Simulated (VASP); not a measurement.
All values below come from LDA (Ceperley-Alder, Perdew-Zunger), VASP's LDA PAW potentials (set 64) (plane waves; VASP).

The input files of a VASP run:

**POSCAR**
```
NbN
2.1776440
  0.0000000000   0.9999999279   0.9999999279
  0.9999999279   0.0000000000   0.9999999279
  0.9999999279   0.9999999279   0.0000000000
Nb N
1 1
Cartesian
  0.0000000000   0.0000000000   0.0000000000
  0.9999999279   0.9999999279   0.9999999279
```

**INCAR**
```
SYSTEM = NbN
PREC = Accurate
ENCUT = 520
EDIFF = 1E-7
NELM = 100
ALGO = Normal
LREAL = .FALSE.
LASPH = .TRUE.
ISMEAR = 0
SIGMA = 0.05
LMAXMIX = 4
LWAVE = .FALSE.
LCHARG = .FALSE.
LORBIT = 11
ICHARG = 11
```

### KPOINTS
```
k-points along high-symmetry lines
15
Line-mode
Reciprocal
  0.000000   0.000000   0.000000 ! GAMMA
  0.500000   0.000000   0.500000 ! X

  0.500000   0.000000   0.500000 ! X
  0.625000   0.250000   0.625000 ! U

  0.375000   0.375000   0.750000 ! K
  0.000000   0.000000   0.000000 ! GAMMA

  0.000000   0.000000   0.000000 ! GAMMA
  0.500000   0.500000   0.500000 ! L

  0.500000   0.500000   0.500000 ! L
  0.500000   0.250000   0.750000 ! W

  0.500000   0.250000   0.750000 ! W
  0.500000   0.000000   0.500000 ! X
```

POTCAR, in this order: Nb_sv N (LDA.64 set). Program: vasp_std. Read from the step before: CHGCAR.

The resulting files:

File OUTCAR:
```
 ion  position               nearest neighbor table
   1  0.000  0.000  0.000-   2 2.18   2 2.18   2 2.18   2 2.18   2 2.18   2 2.18
   2  0.500  0.500  0.500-   1 2.18   1 2.18   1 2.18   1 2.18   1 2.18   1 2.18
  LATTYP: Found a face centered cubic cell.
 ALAT       =     4.3552876860
 Subroutine PRICEL returns:
 Original cell was already a primitive cell.
 Subroutine GETGRP returns: Found 48 space group operations
The static configuration has the point symmetry O_h .
The dynamic configuration has the point symmetry O_h .
 Subroutine INISYM returns: Found 48 space group operations
   k-points           NKPTS =     90   k-points in BZ     NKDIM =     90   number of bands    NBANDS=     13
   number of dos      NEDOS =    301   number of ions     NIONS =      2
   total plane-waves  NPLWV =  13824
   dimension x,y,z NGX =    24 NGY =   24 NGZ =   24
   dimension x,y,z NGXF=    48 NGYF=   48 NGZF=   48
   ions per type =               1   1
   PREC   = accura    normal or accurate (medium, high low for compatibility)
   ISTART =      0    job   : 0-new  1-cont  2-samecut
   ICHARG =     11    charge: 1-file 2-atom 10-const
   ISPIN  =      1    spin polarized calculation?
   LNONCOLLINEAR =      F non collinear calculations
   LSORBIT =      F    spin-orbit coupling
   INIWAV =      1    electr: 0-lowe 1-rand  2-diag
   ENCUT  =  520.0 eV  38.22 Ry    6.18 a.u.   5.73  5.73  5.73*2*pi/ulx,y,z
   NELM   =    100;   NELMIN=  2; NELMDL= -5     # of ELM steps
   EDIFF  = 0.1E-06   stopping-criterion for ELM
   LREAL  =      F    real-space projection
   NLSPLINE    = F    spline interpolate recip. space projectors
   LMAXMIX     =    4 max onsite mixed and CHGCAR
   VOSKOWN=      0    Vosko Wilk Nusair interpolation
   EDIFFG = 0.1E-05   stopping-criterion for IOM
   NSW    =      0    number of steps for IOM
   NBLOCK =      1;   KBLOCK =      1    inner block; outer block
   IBRION =     -1    ionic relax: 0-MD 1-quasi-New 2-CG
   NFREE  =      0    steps in history (QN), initial steepest desc. (CG)
   ISIF   =      2    stress and relaxation
   ISYM   =      2    0-nonsym 1-usesym 2-fastsym
   TEIN   =    0.0    initial temperature
   TEBEG  =    0.0;   TEEND  =   0.0 temperature during run
...
```

### OSZICAR
```
       N       E                     dE             d eps       ncg     rms          rms(c)
DAV:   1     0.181393283920E+03    0.18139E+03   -0.10418E+04  2340   0.147E+03
DAV:   2    -0.104888874631E+02   -0.19188E+03   -0.18465E+03  2765   0.531E+02
DAV:   3    -0.205219661350E+02   -0.10033E+02   -0.95371E+01  3394   0.101E+02
DAV:   4    -0.210976644479E+02   -0.57570E+00   -0.57408E+00  3461   0.223E+01
DAV:   5    -0.211231797892E+02   -0.25515E-01   -0.25494E-01  3635   0.396E+00
DAV:   6    -0.211237100128E+02   -0.53022E-03   -0.53022E-03  3423   0.476E-01
DAV:   7    -0.211237140824E+02   -0.40696E-05   -0.40685E-05  3368   0.436E-02
DAV:   8    -0.211237142124E+02   -0.12993E-06   -0.13082E-06  2665   0.660E-03
DAV:   9    -0.211237142161E+02   -0.37178E-08   -0.42527E-08  2261   0.164E-03
   1 F= -.21123714E+02 E0= -.21123290E+02  d E =-.847726E-03
```

File OUTCAR:
```
 val. band max:       13.4109845962   @ k =   0.2143   0.2143   0.2143

 cond. band min:      13.4316079506   @ k =   0.1339   0.1339   0.2679



 k-point     1 :       0.0000    0.0000    0.0000
  band No.  band energies     occupation
      1     -41.8444      2.00000
      2     -17.6316      2.00000
      3     -17.6316      2.00000
      4     -17.6316      2.00000
      5      -3.3506      2.00000
      6      10.8148      2.00000
      7      10.8148      2.00000
      8      10.8148      2.00000
      9      12.1173      2.00000
     10      12.1173      2.00000
     11      12.1173      2.00000
     12      14.0331      0.00000
     13      14.0331      0.00000

 k-point     2 :       0.0357    0.0000    0.0357
  band No.  band energies     occupation
      1     -41.8418      2.00000
      2     -17.6471      2.00000
      3     -17.6364      2.00000
      4     -17.6364      2.00000
      5      -3.3102      2.00000
      6      10.4614      2.00000
      7      10.6969      2.00000
      8      10.6969      2.00000
      9      12.0577      2.00000
     10      12.2985      2.00000
     11      12.2985      2.00000
     12      14.0523      0.00000
     13      14.3746      0.00000

 k-point     3 :       0.0714    0.0000    0.0714
  band No.  band energies     occupation
      1     -41.8342      2.00000
      2     -17.6923      2.00000
      3     -17.6506      2.00000
      4     -17.6506      2.00000
      5      -3.1938      2.00000
      6       9.7004      2.00000
      7      10.4593      2.00000
      8      10.4593      2.00000
      9      11.8875      2.00000
     10      12.7232      2.00000
     11      12.7232      2.00000
     12      14.1093      0.00000
     13      15.0756      0.00000

 k-point     4 :       0.1071    0.0000    0.1071
  band No.  band energies     occupation
      1     -41.8219      2.00000
      2     -17.7633      2.00000
      3     -17.6735      2.00000
      4     -17.6735      2.00000
...
```

The density is held fixed in this step, so its total energy and stress have no physical meaning.

The compound is NbN in the rock salt structure, the cubic δ form, which competes with hexagonal ones. It was relaxed first.
